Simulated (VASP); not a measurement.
Method: PBEsol GGA, VASP's PBE PAW potentials (set 64) (plane waves; VASP).

VASP ran on this input.

### INCAR
```
LREAL  =  F
SYSTEM  =  Si2N2O
ENCUT  =  520   # plane-wave cut-off (eV)
ALGO  =  Normal
SIGMA  =  0.01
PREC  =  Accurate
LOPTICS  =  T
CSHIFT  =  0.1
LWAVE  =  F
NBANDS  =  90
LASPH  =  T
NELM  =  100
ISMEAR  =  0
EDIFF  =  1E-7
LCHARG  =  F
GGA  =  PS   # PBEsol
NEDOS  =  1001
```

POSCAR:
```
Si2N2O
1.0
  4.4664876614  -2.7622574279   0.0000000000
  4.4664876614   2.7622574279   0.0000000000
  0.0000000000   0.0000000000   4.8698489225
Si N O
4 4 2
Cart
  1.5811632796  -0.8308504159   3.5509190978
  7.3518120432   0.8308504159   1.1159946365
  7.3518120432  -0.8308504159   3.5509190978
  1.5811632796   0.8308504159   1.1159946365
  1.9589227874  -0.6829097767   1.8729950144
  6.9740525354   0.6829097767   4.3079194756
  6.9740525354  -0.6829097767   1.8729950144
  1.9589227874   0.6829097767   4.3079194756
  4.4664876614   1.6058311810   3.7971223443
  4.4664876614  -1.6058311810   1.3621978831
```

### KPOINTS
```
K-points
0
G
  6 6 6
```

POTCAR, in this order: Si N O (PBE.64 set). Program: vasp_std.

The run wrote:

OSZICAR:
```
       N       E                     dE             d eps       ncg     rms          rms(c)
DAV:   1     0.171601652231E+03    0.17160E+03   -0.19679E+04  9368   0.488E+02
DAV:   2    -0.863663319808E+02   -0.25797E+03   -0.24557E+03 11352   0.154E+02
DAV:   3    -0.960508928688E+02   -0.96846E+01   -0.95609E+01 11312   0.253E+01
DAV:   4    -0.961138873290E+02   -0.62994E-01   -0.62982E-01 11160   0.214E+00
DAV:   5    -0.961143533488E+02   -0.46602E-03   -0.46601E-03 11120   0.172E-01    0.249E+01
DAV:   6    -0.852659667193E+02    0.10848E+02   -0.71802E+00 11030   0.111E+01    0.115E+01
DAV:   7    -0.851693977979E+02    0.96569E-01   -0.16850E+00 11120   0.353E+00    0.524E+00
DAV:   8    -0.851007550447E+02    0.68643E-01   -0.49378E-02 11096   0.745E-01    0.176E+00
DAV:   9    -0.850951758701E+02    0.55792E-02   -0.13490E-02 10784   0.366E-01    0.252E-01
DAV:  10    -0.850974144424E+02   -0.22386E-02   -0.12611E-03 10832   0.103E-01    0.814E-02
DAV:  11    -0.850977121980E+02   -0.29776E-03   -0.16066E-04 11160   0.439E-02    0.160E-02
DAV:  12    -0.850977615947E+02   -0.49397E-04   -0.29911E-05 10952   0.139E-02    0.926E-03
DAV:  13    -0.850977794580E+02   -0.17863E-04   -0.12705E-05 10752   0.904E-03    0.572E-03
DAV:  14    -0.850977798152E+02   -0.35720E-06   -0.57715E-07 11640   0.245E-03    0.242E-03
DAV:  15    -0.850977797821E+02    0.33109E-07   -0.11169E-07 10272   0.868E-04
   1 F= -.85097780E+02 E0= -.85097780E+02  d E =-.172667E-20
 imaginary and real dielectric function
```

### OUTCAR
```
------------------------ aborting loop because EDIFF is reached ----------------------------------------
  FORCE on cell =-STRESS in cart. coord.  units (eV):
  Direction    XX          YY          ZZ          XY          YZ          ZX
  --------------------------------------------------------------------------------------
  Total       -0.0247619      0.0206403      0.0568156      0.0000000      0.0000000      0.0000000
  in kB       -0.3301556      0.2752012      0.7575338      0.0000000      0.0000000      0.0000000
  external PRESSURE =       0.2341932 kB  Pullay stress =       0.0000000 kB
  volume of cell :      120.16
      direct lattice vectors                 reciprocal lattice vectors
     4.466487661 -2.762257428  0.000000000     0.111944785 -0.181011370  0.000000000
     4.466487661  2.762257428  0.000000000     0.111944785  0.181011370  0.000000000
     0.000000000  0.000000000  4.869848923     0.000000000  0.000000000  0.205345179
  FREE ENERGIE OF THE ION-ELECTRON SYSTEM (eV)
  ---------------------------------------------------
  free  energy   TOTEN  =       -85.0977797821 eV

  energy  without entropy=      -85.0977797821  energy(sigma->0) =      -85.09777978

 plasma frequency squared (from intraband transitions) (eV^2)
  --------------------------------------------------------------------------------------
       0.000       0.000       0.000
       0.000       0.000       0.000
       0.000       0.000       0.000

 plasma frequency squared (from interband transitions, int dw w eps(2)(w)) (eV^2)
  --------------------------------------------------------------------------------------
     404.444       0.000       0.000       0.000       0.000       0.000
       0.000       0.000     398.336       0.000       0.000       0.000
       0.000       0.000       0.000       0.000     399.157       0.000
```
(Selected blocks of OUTCAR.)

The structure comes from a computed database's Si2N2O entry (Cmc2_1), a phase known from measurement. It was relaxed first.
